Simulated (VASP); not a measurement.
## TePd: single point with LDA+U

TePd:

```
Pd Te
1.0
     4.03477    0.00000    0.00000
    -2.01739    3.49422    0.00000
     0.00000    0.00000    3.93774
Pd Te
1 1
Direct
  0.00000 0.00000 0.00000
  0.66667 0.33333 0.50000
```

Measurements of this composition are mostly on another form, of space group No. 194.

```json
{
  "Program": "VASP 6.6.1",
  "Task": "single point",
  "Functional": "LDA",
  "Potentials or basis": "VASP PAW LDA potentials, release 64 (Pd, Te)",
  "Cutoff": "520 eV",
  "k mesh": "5 × 5 × 5",
  "Occupations": "gaussian, width 0.05 eV",
  "Spin": "collinear spin, zero start",
  "Starting moments": "[0.0, 0.0] μB",
  "Hubbard terms": "Pd d U = 4 eV",
  "Further INCAR settings": "ALGO = Fast; EDIFF = 1e-06"
}
```

* Pressure: -16.7 GPa
* Band gap on the k mesh: none (metal or under the smearing width)
* Net moment: 0.00 μB per cell
* Valence electrons inside the program's atomic spheres: Pd 9.42; Te 3.17

Stress tensor (GPa, compression positive):
```
-14.76   0.00   0.00
  0.00 -14.76   0.00
  0.00   0.00 -20.47
```

Levels at points of the mesh, in eV from the Fermi level:
Spin up:
```csv
k point,band 6,band 7,band 8,band 9,band 10,band 11
"(0.00, 0.00, 0.00)",-2.08,-0.74,0.87,0.87,2.06,6.38
```
Spin down:
| k point | band 5 | band 6 | band 7 | band 8 | band 9 | band 10 | band 11 | band 12 |
| --- | --- | --- | --- | --- | --- | --- | --- | --- |
| (0.00, 0.00, 0.00) | -2.08 | -2.08 | -0.74 | 0.87 | 0.87 | 2.06 | 6.38 | 7.09 |

Eigenvalues of the final occupation matrices:
```csv
site,spin,trace,eigenvalues
site 1 d,1,4.50,0.85 0.85 0.93 0.93 0.95
site 1 d,2,4.50,0.85 0.85 0.93 0.93 0.95
```

Wall time 17 s on 1 thread of Intel(R) Xeon(R) Platinum 8375C CPU @ 2.90GHz (Ice Lake), on a shared host, peak memory 0.16 GiB.

Caveat: the U is typed as a test and isn't derived for this compound. The run has no spin-orbit coupling, so splittings on Te are missing.
